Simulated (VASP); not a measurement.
Set up this calculation in VASP 6.6.1, as the native input.

* Task: relaxation of cell and atoms
* Functional: LDA
* Potentials or basis: VASP PAW LDA potentials, release 64 (Cr_pv)
* Cutoff: 600 eV
* k mesh: 20 × 20 × 20
* Occupations: methfessel-paxton, width 0.1 eV
* Spin: no spin polarisation
* Further INCAR settings: ALGO = Normal; EDIFF = 1e-07; IBRION = 2; EDIFFG = -0.005; NSW = 60; ISIF = 3

The structure of Cr lies in POSCAR:

```
Cr
1.0
   -1.4000000000      1.4000000000      1.4000000000
    1.4000000000     -1.4000000000      1.4000000000
    1.4000000000      1.4000000000     -1.4000000000
Cr
1
Direct
    0.0000000000      0.0000000000      0.0000000000
```

The cell was built by a generator and needn't be a form met in nature.

These files were run (other wordings do the same):

INCAR

```
SYSTEM = Cr
ALGO = Normal
EDIFF = 1E-7
EDIFFG = -0.005
ENCUT = 600
GGA = CA
IBRION = 2
ISIF = 3
ISMEAR = 1
LASPH = .True.
LCHARG = .False.
LREAL = .False.
LWAVE = .False.
NELM = 120
NSW = 60
PREC = Accurate
SIGMA = 0.1
```

KPOINTS

```
k-points
0
Gamma
  20 20 20
  0 0 0
```

Potentials or basis: VASP PAW LDA potentials, release 64 (Cr_pv).

Run with:

```console
$ cat potpaw_LDA.64/Cr_pv/POTCAR > POTCAR
$ mpirun -np 1 vasp_std > vasp.out
```

Results of the run:

```yaml
Relaxed_volume: 10.84 Å³/atom
Relaxed_cell: a = 2.415 Å, b = 2.415 Å, c = 2.415 Å, α = 109.47°, β = 109.47°, γ = 109.47°
Space_group_after_relaxing_to_0.05_Å: Im-3m (No. 229)
Energy_gained_by_relaxing: 1.6 meV/atom
Ionic_steps: 3
Pressure_after_relaxing: 0.0 GPa
Band_gap_on_the_k_mesh: none (metal or under the smearing width)
```

Caveat: the run has no spin polarisation.

Wall time 28 s on 1 thread of Intel(R) Xeon(R) 6975P-C (Granite Rapids), on a shared host, peak memory 0.15 GiB.
